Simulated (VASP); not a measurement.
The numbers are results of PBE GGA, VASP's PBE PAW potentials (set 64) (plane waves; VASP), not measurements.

VASP input:

### INCAR
```
SYSTEM = BeO
PREC = Accurate
ENCUT = 240
EDIFF = 1E-6
NELM = 100
ALGO = Normal
LREAL = .FALSE.
LASPH = .TRUE.
ISMEAR = 0
SIGMA = 0.01
GGA = PE
LWAVE = .FALSE.
LCHARG = .FALSE.
ISIF = 2
```

POSCAR:
```
BeO
1
    2.6942800000     0.0000000000     0.0000000000
   -1.3471400000     2.3333150000     0.0000000000
    0.0000000000     0.0000000000     4.3760200000
Be O
2 2
Direct
  0.3306250000   0.6657250000  -0.0064530000
  0.6766870000   0.3464000000   0.5004210000
  0.3242790000   0.6611880000   0.3779190000
  0.6684100000   0.3266870000   0.8831140000
```

### KPOINTS
```
kpoints
0
gamma
6 6 6
0 0 0
```

POTCAR, in this order: Be O (PBE.64 set). Program: vasp_std.

Output

OSZICAR:
```
       N       E                     dE             d eps       ncg     rms          rms(c)
DAV:   1     0.173946671495E+02    0.17395E+02   -0.57740E+03  2936   0.691E+02
DAV:   2    -0.293091041480E+02   -0.46704E+02   -0.44688E+02  3296   0.179E+02
DAV:   3    -0.304043855167E+02   -0.10953E+01   -0.10934E+01  3540   0.286E+01
DAV:   4    -0.304088562459E+02   -0.44707E-02   -0.44700E-02  3188   0.190E+00
DAV:   5    -0.304088919530E+02   -0.35707E-04   -0.35704E-04  3520   0.147E-01    0.778E+00
DAV:   6    -0.296079321772E+02    0.80096E+00   -0.12683E+00  3136   0.920E+00    0.452E+00
DAV:   7    -0.294843394443E+02    0.12359E+00   -0.10180E-01  3252   0.271E+00    0.194E+00
DAV:   8    -0.294703450126E+02    0.13994E-01   -0.12625E-02  2884   0.115E+00    0.112E-01
DAV:   9    -0.294707874835E+02   -0.44247E-03   -0.15557E-03  3520   0.333E-01    0.616E-02
DAV:  10    -0.294708770952E+02   -0.89612E-04   -0.28571E-04  2892   0.156E-01    0.451E-03
DAV:  11    -0.294708786355E+02   -0.15402E-05   -0.69997E-06  3480   0.245E-02    0.259E-03
DAV:  12    -0.294708788341E+02   -0.19865E-06   -0.65220E-07  2196   0.755E-03
   1 F= -.29470879E+02 E0= -.29470879E+02  d E =-.195105E-89
```

**OUTCAR**
```
------------------------ aborting loop because EDIFF is reached ----------------------------------------
  FORCE on cell =-STRESS in cart. coord.  units (eV):
  Direction    XX          YY          ZZ          XY          YZ          ZX
  --------------------------------------------------------------------------------------
  Total      -21.3881634    -21.5915530    -21.8387313      0.2801183     -0.1347188     -0.0383988
  in kB    -1245.6289063  -1257.4741444  -1271.8696033     16.3138566     -7.8459086     -2.2363170
  external PRESSURE =   -1258.3242180 kB  Pullay stress =       0.0000000 kB
  volume of cell :       27.51
      direct lattice vectors                 reciprocal lattice vectors
     2.694280000  0.000000000  0.000000000     0.371156673  0.214287398  0.000000000
    -1.347140000  2.333315000  0.000000000     0.000000000  0.428574796  0.000000000
     0.000000000  0.000000000  4.376020000     0.000000000  0.000000000  0.228518151
 POSITION                                       TOTAL-FORCE (eV/Angst)
 -----------------------------------------------------------------------------------
     -0.00603      1.55335      4.34778         0.186897     -0.147143      0.606701
      1.35653      0.80826      2.18985        -0.292681     -0.488367     -0.141352
     -0.01701      1.54276      1.65378         0.373108      0.413793      0.213321
      1.36079      0.76226      3.86452        -0.267325      0.221717     -0.678670
 -----------------------------------------------------------------------------------
    total drift:                               -0.000457      0.000581      0.000940
  FREE ENERGIE OF THE ION-ELECTRON SYSTEM (eV)
  ---------------------------------------------------
  free  energy   TOTEN  =       -29.4708788341 eV

  energy  without entropy=      -29.4708788341  energy(sigma->0) =      -29.47087883
```
(Selected blocks of OUTCAR.)

At this cut-off the stress carries a Pulay error, which pulls relaxed volumes low.

The structure comes from a computed database's BeO entry; how it stands against other phases isn't given here. The cell was not relaxed at this level, atoms are displaced from their ideal sites. The k-mesh is coarse (spacing up to 0.45 per Å, 2π included), so the numbers may not be converged in it. The run is one of a series of settings (ENCUT = 240, KPOINTS 6×6×6 Γ-centred mesh against the base run), some of them coarse on purpose.
